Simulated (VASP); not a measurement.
# ZrCo2P17 in VASP: notebook

ZrCo2P17 is run at these levels: PBE; tasks: single point.

Program: VASP 6.6.1. These are calculated values, not measurements. Logs are shortened: lines on timing, memory, paths and dates and some standing lists are left out, and cuts for length are marked.

### Step 1. The cell of the first run

The cell holds a disordered packing, 20 atoms: a = 6.232 Å, b = 6.585 Å, c = 6.512 Å, α = 91.32°, β = 92.46°, γ = 90.74°.

### Step 2. Single point, PBE

INCAR reads:

```
  ALGO = Normal
  EDIFF = 1E-6
  ENCUT = 520
  GGA = PE
  ISIF = 2
  ISMEAR = -1
  ISYM = 0
  LASPH = T
  LCHARG = F
  LREAL = Auto
  LWAVE = F
  NBANDS = 74
  NELM = 60
  PREC = Accurate
  SIGMA = 0.0508
```

KPOINTS reads:

```
Automatic mesh
0
Gamma
  1 1 1
  0.25 0.25 0.25
```

POSCAR reads:

```
ZrCo2P17
1.0
    6.2302900000     -0.0420620000     -0.1372180000
   -0.0420620000      6.5845580000     -0.0758190000
   -0.1372180000     -0.0758190000      6.5099230000
P Co Zr
17 2 1
Direct
    0.1050609748      0.8867475633      0.0222198589
    0.4247350923      0.0662906919      0.0691343652
    0.5553087851      0.6462923852      0.7621479706
    0.2088436989      0.8226575904      0.5920446664
    0.6761070142      0.8778683715      0.5329903525
    0.8363802972      0.1235686603      0.2685234962
    0.6930765906      0.3900914817      0.4435141444
    0.4271567087      0.8141668410      0.3092064077
    0.6521682033      0.8295851994      1.0169002823
    0.6625767018      0.2320374355      0.8643038168
    0.1665892211      0.3317224155      0.2668910065
    0.4821141060      0.5179086967      0.2047793888
    0.4830251067      0.1857298189      0.5654092358
    0.9307705091      0.0300089609      0.7861574887
    1.0027083594      0.4525562545      0.6596761587
    0.9833184731      0.6727248153      0.3894831501
    0.2014139703      0.3195985191      0.9103141869
    0.2339547818      0.6491959669      0.8441141618
    0.1172395524      0.1455877906      0.5496632906
    0.8747190447      0.5231309501      0.0336281187
```

Potentials or basis: VASP PAW PBE potentials, release 64 (P, Co, Zr_sv).

On the command line:

```sh
$ cat potpaw_PBE.64/P/POTCAR potpaw_PBE.64/Co/POTCAR potpaw_PBE.64/Zr_sv/POTCAR > POTCAR
$ mpirun -np 1 vasp_std > vasp.out
```

OUTCAR:

```text
EDIFF = 1E-6
   ENCUT = 520
   GGA = PE
   ISIF = 2
   ISMEAR = -1
   ISYM = 0
   LASPH = T
   LREAL = Auto
   NELM = 60
   PREC = Accurate

 ion  position               nearest neighbor table
   1  0.105  0.887  0.022-  14 2.09  18 2.11   2 2.31   8 2.74  20 2.78   6 2.83   9 2.84   4 2.92
                            16 2.93
   2  0.425  0.066  0.069-   9 2.15   8 2.31   1 2.31  10 2.32  17 2.41  11 2.73   6 2.84
   3  0.555  0.646  0.762-   9 2.09  18 2.09   5 2.30   4 2.68  20 2.75   7 2.81  10 2.90
   4  0.209  0.823  0.592-  18 2.02  16 2.11  19 2.23   8 2.34  14 2.58   3 2.68  15 2.79   1 2.92
                            13 2.93
   5  0.676  0.878  0.533-   8 2.11   3 2.30  13 2.38  14 2.43  16 2.55   6 2.61
   6  0.836  0.124  0.269-   7 2.28  11 2.46  19 2.48   5 2.61   9 2.72   1 2.83   2 2.84  10 2.91
                            20 3.09
   7  0.693  0.390  0.444-  13 2.06  12 2.18   6 2.28  15 2.37  16 2.62   3 2.81  20 3.08
   8  0.427  0.814  0.309-  12 2.09   5 2.11   2 2.31   4 2.34   9 2.42   1 2.74  13 2.94
   9  0.652  0.830  0.017-   3 2.09   2 2.15   8 2.42  20 2.47  12 2.65  14 2.70   6 2.72   1 2.84
                            10 2.85  18 3.01
  10  0.663  0.232  0.864-  13 2.22  14 2.22   2 2.32  20 2.52   9 2.85   3 2.90   6 2.91  15 2.94

  11  0.167  0.332  0.267-  19 2.27  17 2.34  12 2.36   6 2.46  16 2.65  20 2.67   2 2.73  15 2.89
                            13 2.90
  12  0.482  0.518  0.205-   8 2.09   7 2.18  11 2.36   9 2.65  20 2.73  17 2.82  18 2.91
  13  0.483  0.186  0.565-   7 2.06  10 2.22  19 2.29   5 2.38  11 2.90   4 2.93   8 2.94
  14  0.931  0.030  0.786-   1 2.09  19 2.12  10 2.22   5 2.43   4 2.58  17 2.62   9 2.70  15 2.95

  15  0.003  0.453  0.660-  17 2.21  18 2.22  19 2.26  16 2.31   7 2.37  20 2.63   4 2.79  11 2.89
                            10 2.94  14 2.95
  16  0.983  0.673  0.389-   4 2.11  15 2.31   5 2.55  20 2.56   7 2.62  11 2.65   1 2.93
  17  0.201  0.320  0.910-  15 2.21  18 2.23  11 2.34   2 2.41  20 2.60  19 2.62  14 2.62  12 2.82

  18  0.234  0.649  0.844-   4 2.02   3 2.09   1 2.11  15 2.22  17 2.23  20 2.73  12 2.91   9 3.01

  19  0.117  0.146  0.550-  14 2.12   4 2.23  15 2.26  11 2.27  13 2.29   6 2.48  17 2.62
  20  0.875  0.523  0.034-   9 2.47  10 2.52  16 2.56  17 2.60  15 2.63  11 2.67  18 2.73  12 2.73
                             3 2.75   1 2.78   7 3.08   6 3.09

IMPORTANT INFORMATION: All symmetrisations will be switched off!
NOSYMM: (Re-)initialisation of all symmetry stuff for point group C_1.

----------------------------------------------------------------------------------------

                                     Primitive cell

  volume of cell :     266.8890

  direct lattice vectors                    reciprocal lattice vectors
     6.230290000 -0.042062000 -0.137218000     0.160588186  0.001064953  0.003397326
    -0.042062000  6.584558000 -0.075819000     0.001064953  0.151897914  0.001791554
    -0.137218000 -0.075819000  6.509923000     0.003397326  0.001791554  0.153704123

  length of vectors
     6.231942833  6.585128836  6.511810406     0.160627648  0.151912212  0.153752103

  position of ions in fractional coordinates (direct lattice)
     0.105060975  0.886747563  0.022219859
     0.424735092  0.066290692  0.069134365
     0.555308785  0.646292385  0.762147971
     0.208843699  0.822657590  0.592044666
     0.676107014  0.877868371  0.532990353
     0.836380297  0.123568660  0.268523496
[... 12 lines left out ...]
     0.117239552  0.145587791  0.549663291
     0.874719045  0.523130950  0.033628119

  ion indices of the primitive-cell ions
   primitive index   ion index
                 1           1
                 2           2
                 3           3
                 4           4
                 5           5
                 6           6
[... 12 lines left out ...]
                19          19
                20          20

----------------------------------------------------------------------------------------

 KPOINTS: Automatic mesh

Automatic generation of k-mesh.
 Grid dimensions read from file:
 generate k-points for:    1    1    1

 Generating k-lattice:

  Cartesian coordinates                     Fractional coordinates (reciprocal lattice)
     0.160588186  0.001064953  0.003397326     1.000000000  0.000000000  0.000000000
     0.001064953  0.151897914  0.001791554     0.000000000  1.000000000  0.000000000
     0.003397326  0.001791554  0.153704123    -0.000000000 -0.000000000  1.000000000

  Length of vectors
     0.160627648  0.151912212  0.153752103

  Shift w.r.t. Gamma in fractional coordinates (k-lattice)
     0.250000000  0.250000000  0.250000000

 Subroutine IBZKPT returns following result:
 ===========================================

 Found      1 irreducible k-points:

 Following reciprocal coordinates:
            Coordinates               Weight
  0.250000  0.250000  0.250000      2.000000
   k-points           NKPTS =      1   k-points in BZ     NKDIM =      1   number of bands    NBANDS=     74
   number of dos      NEDOS =    301   number of ions     NIONS =     20
   total plane-waves  NPLWV = 115200
   dimension x,y,z NGX =    48 NGY =   50 NGZ =   48
   dimension x,y,z NGXF=    96 NGYF=  100 NGZF=   96
   ions per type =              17   2   1
   NGX,Y,Z   is equivalent  to a cutoff of  12.80, 12.62, 12.25 a.u.
   NGXF,Y,Z  is equivalent  to a cutoff of  25.61, 25.25, 24.51 a.u.
 SYSTEM =  unknown system
   PREC   = accura    normal or accurate (medium, high low for compatibility)
   ISTART =      0    job   : 0-new  1-cont  2-samecut
   ICHARG =      2    charge: 1-file 2-atom 10-const
   ISPIN  =      1    spin polarized calculation?
   LNONCOLLINEAR =      F non collinear calculations
   LSORBIT =      F    spin-orbit coupling
   LASPH  =      T    aspherical Exc in radial PAW
   ENCUT  =  520.0 eV  38.22 Ry    6.18 a.u.  11.59 12.24 12.11*2*pi/ulx,y,z
   NELM   =     60;   NELMIN=  2; NELMDL= -5     # of ELM steps
   EDIFF  = 0.1E-05   stopping-criterion for ELM
   LREAL  =      T    real-space projection
   EDIFFG = 0.1E-04   stopping-criterion for IOM
   NSW    =      0    number of steps for IOM
   IBRION =     -1    ionic relax: 0-MD 1-quasi-New 2-CG
   NFREE  =      0    steps in history (QN), initial steepest desc. (CG)
   ISIF   =      2    stress and relaxation
   ISYM   =      0    0-nonsym 1-usesym 2-fastsym
   POTIM  = 0.5000    time-step for ionic-motion
   TEBEG  =    0.0;   TEEND  =   0.0 temperature during run
   PSTRESS=    0.0 pullay stress
   NELECT =     115.0000    total number of electrons
   NUPDOWN=      -1.0000    fix difference up-down
   EMIN   =  10.00;   EMAX   =-10.00  energy-range for DOS
   EFERMI =   0.00;   METHOD = LEGACY
   ISMEAR =    -1;   SIGMA  =   0.05  broadening in eV -4-tet -1-fermi 0-gaus
   EFERMI_NEDOS =   21; number of points for ismear=-14 and -15
   IALGO  =     38    algorithm
   IMIX   =      4    mixing-type and parameters
     AMIX     =   0.40;   BMIX     =  1.00
     AMIX_MAG =   1.60;   BMIX_MAG =  1.00
  volume/ion in A,a.u.               =      13.34        90.05
  Fermi-wavevector in a.u.,A,eV,Ry     =   1.236509  2.336663 20.802684  1.528954
  Thomas-Fermi vector in A             =   2.371114
   LORBIT       =      0    0 simple, 1 ext, 2 COOP (PROOUT), +10 PAW based schemes
   GGA     = PE    functional components
   LHFCALC =     F    Hartree Fock is set to
   AEXX    =    0.0000 exact exchange contribution
   IVDW    =     0    specifies the selected vdW correction
   LEPSILON=     F    determine dielectric tensor
   LRPA    =     F    only Hartree local field effects (RPA)
 non-spin polarized calculation
  energy-cutoff  :      520.00
  volume of cell :      266.89
 maximum number of plane-waves:      7180
 NGX is ok and might be reduce to    48
   NGX = 23   NGY = 25   NGZ = 25

 number of electron     115.0000003 magnetization

 Free energy of the ion-electron system (eV)
  ---------------------------------------------------
  ext. energy  EPLUGINS =         0.00000000
  ---------------------------------------------------
  free energy    TOTEN  =      -111.28383939 eV

  energy without entropy =     -111.21273017  energy(sigma->0) =     -111.24828478

 E-fermi :  10.8499     XC(G=0): -11.8003

 val. band max:       10.8497055086   @ k =   0.2500   0.2500   0.2500
 cond. band min:      11.4501426086   @ k =   0.2500   0.2500   0.2500
 fundamental gap:      0.6004371000
 Fermi energy:        10.8498693069

 k-point     1 :       0.2500    0.2500    0.2500
  band No.  band energies     occupation
      1     -37.6197      2.00000
      2     -15.9455      2.00000
      3     -15.8963      2.00000
      4     -15.8475      2.00000
      5      -5.7154      2.00000
      6      -4.5173      2.00000
[... 61 lines left out ...]
     68      13.3474      0.00000
     69      13.5396      0.00000
 [bands above 69 left out]

------------------------ aborting loop because EDIFF is reached ----------------------------------------

  FORCE on cell =-STRESS in cart. coord.  units (eV):
  Direction    XX          YY          ZZ          XY          YZ          ZX
  --------------------------------------------------------------------------------------
  -------------------------------------------------------------------------------------
  Total       33.2387219     34.6237906     39.1743983      4.7362903     -4.9811087      5.3942159
  in kB      199.5373761    207.8521658    235.1701933     28.4327101    -29.9023938     32.3823428
  external PRESSURE =     214.1865784 kB  Pullay stress =       0.0000000 kB

 VOLUME and BASIS-vectors are now :
 -----------------------------------------------------------------------------
  energy-cutoff  :      520.00
  volume of cell :      266.89
      direct lattice vectors                 reciprocal lattice vectors
     6.230290000 -0.042062000 -0.137218000     0.160588186  0.001064953  0.003397326
    -0.042062000  6.584558000 -0.075819000     0.001064953  0.151897914  0.001791554
    -0.137218000 -0.075819000  6.509923000     0.003397326  0.001791554  0.153704123

 POSITION                                       TOTAL-FORCE (eV/Angst)
 -----------------------------------------------------------------------------------
      0.61421      5.83274      0.06300         0.386679     -0.193523      1.138039
      2.63395      0.41339      0.38675        -0.321303      0.854684      0.029393
      3.32797      4.17441      4.83632         0.776856     -0.772371     -1.001046
      1.18532      5.36316      3.76314         0.041194      1.396980     -1.856586
      4.10228      5.71153      3.31039         1.143074      0.344220      0.756436
      5.16885      0.75811      1.62393         1.062039      0.207029      0.469839
[... 12 lines left out ...]
      0.64889      0.91203      3.55114         1.458517      1.115794     -0.680903
      5.42313      3.40524      0.05923         0.056256     -0.195744      0.902455
 -----------------------------------------------------------------------------------
    total drift:                                0.004788      0.002052      0.006584

  FREE ENERGIE OF THE ION-ELECTRON SYSTEM (eV)
  ---------------------------------------------------
  free  energy   TOTEN  =      -111.2838393927 eV

  energy  without entropy=     -111.2127301708  energy(sigma->0) =     -111.24828478
```

It took 38 s on 1 thread of Intel Xeon 6975P-C (Granite Rapids), shared host; peak memory 0.32 GiB.

Results:

* Free energy: -111.2838 eV
* Pressure: 21.4 GPa
* Largest force: 2.620 eV/Å
* Band gap on the k mesh: zero (an odd number of electrons rules out a gap without spin polarisation)

Forces in eV/Å, atoms in the order of the input:
```
P    0.387 -0.194  1.138
P   -0.321  0.855  0.029
P    0.777 -0.772 -1.001
P    0.041  1.397 -1.857
P    1.143  0.344  0.756
P    1.062  0.207  0.470
P    0.426  0.514 -0.388
P   -1.464 -0.045  0.771
P    1.084  0.435  0.720
P   -0.786 -0.030 -0.631
P   -0.305  0.107 -0.766
P   -0.553 -1.001 -1.080
P   -1.165 -1.555  1.757
P   -1.352  0.228 -0.707
P   -0.876  0.481 -0.535
P   -0.554 -0.407  0.357
P    0.601 -0.337  0.543
Co   0.341 -1.150  0.201
Co   1.459  1.116 -0.681
Zr   0.056 -0.196  0.902
```

Stress tensor (GPa, compression positive):
```
19.95  2.84  3.24
 2.84 20.79 -2.99
 3.24 -2.99 23.52
```

Levels at points of the mesh, in eV from the Fermi level:
| k point | band 54 | band 55 | band 56 | band 57 | band 58 | band 59 | band 60 | band 61 | band 62 | band 63 |
| --- | --- | --- | --- | --- | --- | --- | --- | --- | --- | --- |
| (0.25, 0.25, 0.25) | -1.04 | -0.88 | -0.63 | -0.36 | 0.00 | 0.60 | 0.70 | 0.87 | 1.33 | 1.46 |

Caveat: the k points lie up to 1.01 Å⁻¹ apart, too coarse for converged energies and pressures of a metal; the atoms stand as in a frame of molecular dynamics; the run has no spin polarisation. Spin polarisation is off, so any magnetic state and its effect on volume and gap are missing.

### Step 3. Single point, PBE

INCAR reads:

```
SYSTEM = ZrCo2P17
  PREC = Accurate
  ENCUT = 520
  EDIFF = 1E-6
  ISMEAR = -1
  SIGMA = 0.0508
  LREAL = Auto
  LASPH = .True.
  NELM = 60
  ALGO = Normal
  ISIF = 2
  LWAVE = .False.
  LCHARG = .False.
  GGA = PE
  NBANDS = 74
  ISYM = 0
```

KPOINTS is that of step 2.

POSCAR reads:

```
ZrCo2P17
1.0
    6.2302900000     -0.0420620000     -0.1372180000
   -0.0420620000      6.5845580000     -0.0758190000
   -0.1372180000     -0.0758190000      6.5099230000
P Co Zr
17 2 1
Direct
    0.1530076251      0.8745017682      0.0276026690
    0.4748452661      0.0445121201      0.0809255627
    0.5722982809      0.6144373276      0.7426926016
    0.1913863749      0.8479965430      0.5799908702
    0.6951527722      0.8818968650      0.5171334609
    0.8401386118      0.1503079011      0.2737464537
    0.6396880090      0.3650742841      0.4625125791
    0.4094168207      0.8148995579      0.3182251506
    0.7294496108      0.8423851259      1.0334956980
    0.5972931808      0.2676900922      0.8632479018
    0.1822577681      0.3305320838      0.2416221603
    0.5005277170      0.5222530934      0.2059191974
    0.4505754143      0.1095257769      0.5887538443
    0.8872449501      0.0377503389      0.7965681269
    1.0044458820      0.4881631781      0.6327669466
    0.9584559797      0.6918490628      0.3889223754
    0.1897180668      0.2957481359      0.8826525385
    0.2612399236      0.6346702062      0.8142881076
    0.1109928665      0.1908145101      0.5175830166
    0.8827371840      0.5011368891      0.0242448534
```

Potentials or basis: VASP PAW PBE potentials, release 64 (P, Co, Zr_sv).

On the command line:

```sh
$ cat potpaw_PBE.64/P/POTCAR potpaw_PBE.64/Co/POTCAR potpaw_PBE.64/Zr_sv/POTCAR > POTCAR
$ mpirun -np 1 vasp_std > vasp.out
```

OUTCAR:

```text
SYSTEM = ZrCo2P17
   PREC = Accurate
   ENCUT = 520
   EDIFF = 1E-6
   ISMEAR = -1
   LREAL = Auto
   LASPH = .True.
   NELM = 60
   ISIF = 2
   GGA = PE
   ISYM = 0

 ion  position               nearest neighbor table
   1  0.153  0.875  0.028-  18 2.21   2 2.29  14 2.46   8 2.47   9 2.65   4 2.94  20 2.96
   2  0.475  0.045  0.081-   9 2.11  10 2.22   8 2.23   1 2.29   6 2.63  17 2.75  11 2.85
   3  0.572  0.614  0.743-  18 2.02  10 2.44   5 2.45   7 2.48   9 2.54  20 2.73  15 2.94
   4  0.191  0.848  0.580-  16 2.11  18 2.13   8 2.23  13 2.34  19 2.36  15 2.66  14 2.71   1 2.94

   5  0.695  0.882  0.517-   8 2.19  13 2.21  16 2.25  14 2.34   3 2.45   6 2.58
   6  0.840  0.150  0.274-   7 2.27  19 2.28  11 2.45   5 2.58   9 2.60   2 2.63  20 2.87
[... 265 lines left out ...]
  in kB      196.3293964    170.2755206    221.7919102      7.3686372    -43.8083090     45.9756438
  external PRESSURE =     196.1322757 kB  Pullay stress =       0.0000000 kB

 VOLUME and BASIS-vectors are now :
 -----------------------------------------------------------------------------
  energy-cutoff  :      520.00
  volume of cell :      266.89
      direct lattice vectors                 reciprocal lattice vectors
     6.230290000 -0.042062000 -0.137218000     0.160588186  0.001064953  0.003397326
    -0.042062000  6.584558000 -0.075819000     0.001064953  0.151897914  0.001791554
    -0.137218000 -0.075819000  6.509923000     0.003397326  0.001791554  0.153704123

 POSITION                                       TOTAL-FORCE (eV/Angst)
 -----------------------------------------------------------------------------------
      0.91271      5.74968      0.09239         0.541269      0.047214     -0.422410
      2.94545      0.26698      0.45829        -0.517830     -0.062089      0.235082
      3.43783      3.96542      4.70976         1.803750      0.849449     -0.553737
      1.07714      5.53166      3.68514         0.479473      0.368322      0.486187
      4.22295      5.73845      3.20425         0.104800     -0.599694      0.883913
      5.19042      0.93362      1.65539        -0.244595     -0.261148     -0.086145
[... 12 lines left out ...]
      0.61247      1.21252      3.33973         0.349805     -0.546538      1.338181
      5.47530      3.26080     -0.00129         0.182637      0.252701      1.045293
 -----------------------------------------------------------------------------------
    total drift:                                0.009216     -0.006980     -0.000887

  FREE ENERGIE OF THE ION-ELECTRON SYSTEM (eV)
  ---------------------------------------------------
  free  energy   TOTEN  =      -111.2563519695 eV

  energy  without entropy=     -111.1820620891  energy(sigma->0) =     -111.21920703
```

Wall time 39 s (1 thread of Intel Xeon 6975P-C (Granite Rapids), shared host); peak memory 0.33 GiB.

What came out:

- Free energy: -111.2564 eV
- Pressure: 19.6 GPa
- Largest force: 2.177 eV/Å
- Band gap on the k mesh: zero (an odd number of electrons rules out a gap without spin polarisation)

Forces in eV/Å, atoms in the order of the input:
```
P    0.541  0.047 -0.422
P   -0.518 -0.062  0.235
P    1.804  0.849 -0.554
P    0.479  0.368  0.486
P    0.105 -0.600  0.884
P   -0.245 -0.261 -0.086
P    1.210  0.274 -0.005
P   -0.163 -1.207 -0.184
P   -0.626  0.567 -0.712
P   -0.826 -1.041 -0.100
P    0.659  0.503 -1.257
P   -1.160 -0.108 -0.758
P   -0.447  1.479  0.316
P    1.064  0.441 -0.080
P   -0.242 -0.788  0.715
P   -0.616 -0.629 -1.624
P    0.429 -0.128  0.075
Co  -1.980  0.589  0.688
Co   0.350 -0.547  1.338
Zr   0.183  0.253  1.045
```

Caveat: the k points lie up to 1.01 Å⁻¹ apart, too coarse for converged energies and pressures of a metal; the atoms stand as in a frame of molecular dynamics; the run has no spin polarisation. Spin polarisation is off, so any magnetic state and its effect on volume and gap are missing.
